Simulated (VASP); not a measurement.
# TiCl2 (Fm-3m) in VASP: further runs

TiCl2 is run at these levels: r2SCAN+U; tasks: single point.

Program: VASP 6.6.1. These are calculated values, not measurements. Logs are shortened: lines on timing, memory, paths and dates and some standing lists are left out, and cuts for length are marked.

### Step 1. The cell of the first run

The structure is cubic, space group Fm-3m (No. 225). Conventional cell: a = 6.269 Å, b = 6.269 Å, c = 6.269 Å, α = 90.00°, β = 90.00°, γ = 90.00°. Ti (site symmetry m-3m) has 8 Cl at 2.71 Å within 3.6 Å. Cl (site symmetry -43m) has 4 Ti at 2.71 Å and 6 Cl at 3.13 Å within 3.6 Å.

### Step 2. Single point, r2SCAN+U, collinear spin

POSCAR reads:

```
TiCl2
1.0
    0.0000000000      3.1345682126      3.1345682126
    3.1345682126      0.0000000000      3.1345682126
    3.1345682126      3.1345682126      0.0000000000
Ti Cl
1 2
Direct
    0.0000000000      0.0000000000      0.0000000000
    0.2500000000      0.2500000000      0.2500000000
    0.7500000000      0.7500000000      0.7500000000
```

INCAR.step1 reads:

```
PREC = Accurate
ENCUT = 520
ISMEAR = 0
SIGMA = 0.05
LREAL = F
LASPH = T
NELM = 150
ISPIN = 2
MAGMOM = 1 0 0
LMAXMIX = 4
LDAU = T
LDAUTYPE = 2
LDAUL = 2 -1
LDAUU = 2 0
LDAUJ = 0 0
NBANDS = 24
GGA = PE
ALGO = Normal
EDIFF = 1E-4
LWAVE = T
LCHARG = F
```

INCAR.step2 reads:

```
PREC = Accurate
ENCUT = 520
EDIFF = 1E-6
ISMEAR = 0
SIGMA = 0.05
LREAL = F
LASPH = T
NELM = 150
ALGO = Normal
ISIF = 2
LWAVE = F
LCHARG = F
ISPIN = 2
MAGMOM = 1 0 0
LORBIT = 11
LMAXMIX = 4
LDAU = T
LDAUTYPE = 2
LDAUL = 2 -1
LDAUU = 2 0
LDAUJ = 0 0
LDAUPRINT = 1
METAGGA = R2SCAN
LMIXTAU = T
NBANDS = 24
ISTART = 1
```

KPOINTS reads:

```
regular mesh
0
Gamma
  8 8 8
```

Potentials or basis: VASP PAW PBE potentials, release 64 (Ti_sv, Cl).

Command:

```
$ cat potpaw_PBE.64/Ti_sv/POTCAR potpaw_PBE.64/Cl/POTCAR > POTCAR
$ cp INCAR.step1 INCAR
$ mpirun -np 1 vasp_std > vasp.out
$ cp INCAR.step2 INCAR
$ mpirun -np 1 vasp_std > vasp.out
```

OUTCAR:

```text
PREC = Accurate
   ENCUT = 520
   EDIFF = 1E-6
   ISMEAR = 0
   LREAL = F
   LASPH = T
   NELM = 150
   ISIF = 2
   ISPIN = 2
   LORBIT = 11
   METAGGA = R2SCAN
   ISTART = 1

 ion  position               nearest neighbor table
   1  0.000  0.000  0.000-   2 2.71   3 2.71   3 2.71   3 2.71   3 2.71   2 2.71   2 2.71   2 2.71

   2  0.250  0.250  0.250-   1 2.71   1 2.71   1 2.71   1 2.71
   3  0.750  0.750  0.750-   1 2.71   1 2.71   1 2.71   1 2.71

  LATTYP: Found a face centered cubic cell.
 ALAT       =     6.2691364252

  Lattice vectors:

 A1 = (   0.0000000000,   3.1345682126,   3.1345682126)
 A2 = (   3.1345682126,   0.0000000000,   3.1345682126)
 A3 = (   3.1345682126,   3.1345682126,   0.0000000000)

Analysis of symmetry for initial positions (statically):
=====================================================================
 Subroutine PRICEL returns:
 Original cell was already a primitive cell.

 Routine SETGRP: Setting up the symmetry group for a
 face centered cubic supercell.

 Subroutine GETGRP returns: Found 48 space group operations
 (whereof 48 operations were pure point group operations)
 out of a pool of 48 trial point group operations.

The static configuration has the point symmetry O_h .

Analysis of symmetry for dynamics (positions and initial velocities):
=====================================================================
 Subroutine PRICEL returns:
 Original cell was already a primitive cell.

 Routine SETGRP: Setting up the symmetry group for a
 face centered cubic supercell.

 Subroutine GETGRP returns: Found 48 space group operations
 (whereof 48 operations were pure point group operations)
 out of a pool of 48 trial point group operations.

The dynamic configuration has the point symmetry O_h .

Analysis of structural, dynamic, and magnetic symmetry:
=====================================================================
 Subroutine PRICEL returns:
 Original cell was already a primitive cell.

[... 176 lines left out ...]
  o =  0.0404  v =  0.0000  0.0000  0.0000  0.0000  0.0000  0.0000  0.9996  0.0000 -0.0265  0.0000      0.0000  0.0000  0.0000  0.0000  0.0000  0.0000  0.0000  0.0000  0.0000  0.0000
  o =  0.0404  v =  0.0000  0.0000  0.0000  0.0000  0.0000  1.0000  0.0000  0.0000  0.0000  0.0000      0.0000  0.0000  0.0000  0.0000  0.0000  0.0000  0.0000  0.0000  0.0000  0.0000
  o =  0.0404  v =  0.0000  0.0000  0.0000  0.0000  0.0000  0.0000  0.0265  0.0000  0.9996  0.0000      0.0000  0.0000  0.0000  0.0000  0.0000  0.0000  0.0000  0.0000  0.0000  0.0000
  o =  0.0540  v =  0.0000  0.4604 -0.0000  0.8877 -0.0000  0.0000  0.0000  0.0000  0.0000  0.0000      0.0000  0.0000  0.0000  0.0000  0.0000  0.0000  0.0000  0.0000  0.0000  0.0000
  o =  0.0540  v =  1.0000  0.0000  0.0000  0.0000  0.0000  0.0000  0.0000  0.0000  0.0000  0.0000      0.0000  0.0000  0.0000  0.0000  0.0000  0.0000  0.0000  0.0000  0.0000  0.0000
  o =  0.0540  v =  0.0000  0.8877 -0.0000 -0.4604  0.0000  0.0000  0.0000  0.0000  0.0000  0.0000      0.0000  0.0000  0.0000  0.0000  0.0000  0.0000  0.0000  0.0000  0.0000  0.0000
  o =  0.8298  v =  0.0000  0.0000  0.9979  0.0000 -0.0652  0.0000  0.0000  0.0000  0.0000  0.0000      0.0000  0.0000  0.0000  0.0000  0.0000  0.0000  0.0000  0.0000  0.0000  0.0000
  o =  0.8298  v =  0.0000  0.0000  0.0652  0.0000  0.9979  0.0000  0.0000  0.0000  0.0000  0.0000      0.0000  0.0000  0.0000  0.0000  0.0000  0.0000  0.0000  0.0000  0.0000  0.0000

 number of electron      26.0000000 magnetization       2.0000000

 Free energy of the ion-electron system (eV)
  ---------------------------------------------------
  ext. energy  EPLUGINS =         0.00000000
  ---------------------------------------------------
  free energy    TOTEN  =       -29.27220982 eV

  energy without entropy =      -29.27220982  energy(sigma->0) =      -29.27220982

 E-fermi :   5.0398     XC(G=0): -10.1725

 val. band max:        4.7686684811   @ k =  -0.2500   0.2500   0.0000
 cond. band min:       7.8329727532   @ k =   0.5000   0.5000   0.0000
 fundamental gap:      3.0643042721
 Fermi energy:         5.0398006216

 spin component 1

 k-point     1 :       0.0000    0.0000    0.0000
  band No.  band energies     occupation
      1     -54.2196      1.00000
      2     -29.5509      1.00000
      3     -29.5508      1.00000
      4     -29.5507      1.00000
      5     -12.5345      1.00000
      6     -10.5145      1.00000
[... 1289 lines left out ...]
     23      16.6886      0.00000
     24      16.8195      0.00000

 [... further k-points ...]

------------------------ aborting loop because EDIFF is reached ----------------------------------------

  FORCE on cell =-STRESS in cart. coord.  units (eV):
  Direction    XX          YY          ZZ          XY          YZ          ZX
  --------------------------------------------------------------------------------------
  -------------------------------------------------------------------------------------
  Total        0.7927599      0.7927599      0.7927599      0.0000000     -0.0000000      0.0000000
  in kB       20.6200189     20.6200189     20.6200189      0.0000000     -0.0000000      0.0000000
  external PRESSURE =      20.6200189 kB  Pullay stress =       0.0000000 kB

 VOLUME and BASIS-vectors are now :
 -----------------------------------------------------------------------------
  energy-cutoff  :      520.00
  volume of cell :       61.60
      direct lattice vectors                 reciprocal lattice vectors
     0.000000000  3.134568213  3.134568213    -0.159511603  0.159511603  0.159511603
     3.134568213  0.000000000  3.134568213     0.159511603 -0.159511603  0.159511603
     3.134568213  3.134568213  0.000000000     0.159511603  0.159511603 -0.159511603

 POSITION                                       TOTAL-FORCE (eV/Angst)
 -----------------------------------------------------------------------------------
      0.00000      0.00000      0.00000        -0.000000     -0.000000     -0.000000
      1.56728      1.56728      1.56728        -0.000000     -0.000000     -0.000000
      4.70185      4.70185      4.70185         0.000000      0.000000      0.000000
 -----------------------------------------------------------------------------------
    total drift:                               -0.000000      0.000000      0.000000

  FREE ENERGIE OF THE ION-ELECTRON SYSTEM (eV)
  ---------------------------------------------------
  free  energy   TOTEN  =       -29.2722098177 eV

  energy  without entropy=      -29.2722098177  energy(sigma->0) =      -29.27220982

 total charge

# of ion       s       p       d       tot
------------------------------------------
    1        2.080   6.022   1.939  10.041
    2        1.606   3.616   0.000   5.222
    3        1.606   3.616   0.000   5.222
--------------------------------------------------
tot          5.293  13.253   1.939  20.485

 magnetization (x)

# of ion       s       p       d       tot
------------------------------------------
    1        0.018   0.011   1.680   1.709
    2       -0.000  -0.021   0.000  -0.021
    3       -0.000  -0.021   0.000  -0.021
--------------------------------------------------
tot          0.017  -0.030   1.680   1.667
```

OUTCAR.step1:

```text
PREC = Accurate
   ENCUT = 520
   ISMEAR = 0
   LREAL = F
[... 1548 lines left out ...]
      0.00000      0.00000      0.00000        -0.000000      0.000000     -0.000000
      1.56728      1.56728      1.56728        -0.000000     -0.000000     -0.000000
      4.70185      4.70185      4.70185         0.000000      0.000000      0.000000
 -----------------------------------------------------------------------------------
    total drift:                               -0.000000      0.000000      0.000000

  FREE ENERGIE OF THE ION-ELECTRON SYSTEM (eV)
  ---------------------------------------------------
  free  energy   TOTEN  =       -14.3519762134 eV

  energy  without entropy=      -14.3519762134  energy(sigma->0) =      -14.35197621
```

OSZICAR.step1:

```text
N       E                     dE             d eps       ncg     rms          rms(c)
DAV:   1     0.254857731281E+03    0.25486E+03   -0.11964E+04  2784   0.106E+03
DAV:   2     0.751748858223E+01   -0.24734E+03   -0.23197E+03  3088   0.311E+02
DAV:   3    -0.138244526649E+02   -0.21342E+02   -0.21029E+02  3824   0.923E+01
DAV:   4    -0.145029843350E+02   -0.67853E+00   -0.67500E+00  3608   0.159E+01
DAV:   5    -0.145169510352E+02   -0.13967E-01   -0.13963E-01  3808   0.215E+00    0.893E+00
DAV:   6    -0.139292028602E+02    0.58775E+00   -0.66288E+00  2976   0.197E+01    0.740E+00
DAV:   7    -0.142235100233E+02   -0.29431E+00   -0.85977E-01  3104   0.741E+00    0.328E+00
DAV:   8    -0.143016108253E+02   -0.78101E-01   -0.15486E-01  3400   0.279E+00    0.199E+00
DAV:   9    -0.143452765418E+02   -0.43666E-01   -0.39698E-02  3320   0.146E+00    0.594E-01
DAV:  10    -0.143509027609E+02   -0.56262E-02   -0.71629E-03  3368   0.689E-01    0.178E-01
DAV:  11    -0.143516824196E+02   -0.77966E-03   -0.62159E-04  3408   0.196E-01    0.733E-02
DAV:  12    -0.143519082551E+02   -0.22584E-03   -0.16591E-04  3008   0.831E-02    0.398E-02
DAV:  13    -0.143519762134E+02   -0.67958E-04   -0.40180E-05  2672   0.380E-02
   1 F= -.14351976E+02 E0= -.14351976E+02  d E =-.103204E-17  mag=     2.0002
```

Wall time 4.7 min (1 thread of Intel Xeon Platinum 8259CL at 2.50GHz (Skylake/Cascade Lake), shared host); peak memory 0.29 GiB.

What came out:

```
Free energy                                           : -29.2722 eV
Pressure                                              : 2.1 GPa
Band gap on the k mesh                                : 3.06 eV (least direct gap 3.14 eV)
Net moment                                            : 2.00 μB per cell
Site moments                                          : Ti +1.71; Cl -0.02 μB
Valence electrons inside the program's atomic spheres : Ti 10.04; Cl 5.22
```

Eigenvalues of the final occupation matrices:
```
    site  spin  trace               eigenvalues
site 1 d     1   1.82  0.05 0.05 0.05 0.83 0.83
site 1 d     2   0.13  0.01 0.01 0.04 0.04 0.04
```

Caveat: the PAW data sets were made with another functional, which shifts forces and pressure a little. A k mesh can miss the band edges.

[end of part 1 of 3]
